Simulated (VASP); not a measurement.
A convergence study with VASP on GaSb (zinc blende): one setting is varied, all else stays as given below, so the limit is that of these other settings.

```
CELL_PARAMETERS angstrom
      0.00000     3.05000     3.05000
      3.05000     0.00000     3.05000
      3.05000     3.05000     0.00000
ATOMIC_POSITIONS crystal
  Ga 0.00000 0.00000 0.00000
  Sb 0.25000 0.25000 0.25000
```

Calculation: PBE GGA, VASP's PBE PAW potentials (set 64) (plane waves; VASP). The tightest run used: 550 eV cut-off, 16×16×16 Γ-centred mesh, tetrahedra with Blöchl corrections, potentials Ga_d Sb.

Gaps are read on the run's mesh, which can miss a band edge.

Question: The settings run are 3×3×3 mesh; 4×4×4 mesh; 5×5×5 mesh; 6×6×6 mesh; 7×7×7 mesh; 8×8×8 mesh; 9×9×9 mesh; 10×10×10 mesh; 11×11×11 mesh; 12×12×12 mesh; 13×13×13 mesh; 14×14×14 mesh; 15×15×15 mesh; 16×16×16 mesh. From which on does the stress (every component) stay within 0.2 GPa of the tightest run?

Answer: From 4×4×4 mesh on: it is off by 0.18 there and by no more than 0.2 in any finer run, while 3×3×3 mesh is off by 0.95.
```tsv
setting	E (eV/atom)	pressure (GPa)	gap on the mesh (eV)	irreducible k-points	difference judged (GPa)
3×3×3 mesh	-3.3674	3.85	0.084	4	0.95
4×4×4 mesh	-3.5731	3.09	0.092	8	0.18
5×5×5 mesh	-3.6347	2.90	0.095	10	0.01
6×6×6 mesh	-3.6564	2.86	0.097	16	0.04
7×7×7 mesh	-3.6650	2.86	0.098	20	0.05
8×8×8 mesh	-3.6688	2.87	0.099	29	0.03
9×9×9 mesh	-3.6705	2.88	0.099	35	0.03
10×10×10 mesh	-3.6714	2.89	0.100	47	0.02
11×11×11 mesh	-3.6719	2.89	0.100	56	0.01
12×12×12 mesh	-3.6722	2.90	0.100	72	0.01
13×13×13 mesh	-3.6723	2.90	0.100	84	0.01
14×14×14 mesh	-3.6724	2.90	0.100	104	0.00
15×15×15 mesh	-3.6725	2.90	0.100	120	0.00
16×16×16 mesh	-3.6725	2.91	0.100	145	0.00
```

The compound is GaSb in the zinc blende structure. The cell was not relaxed at this level.
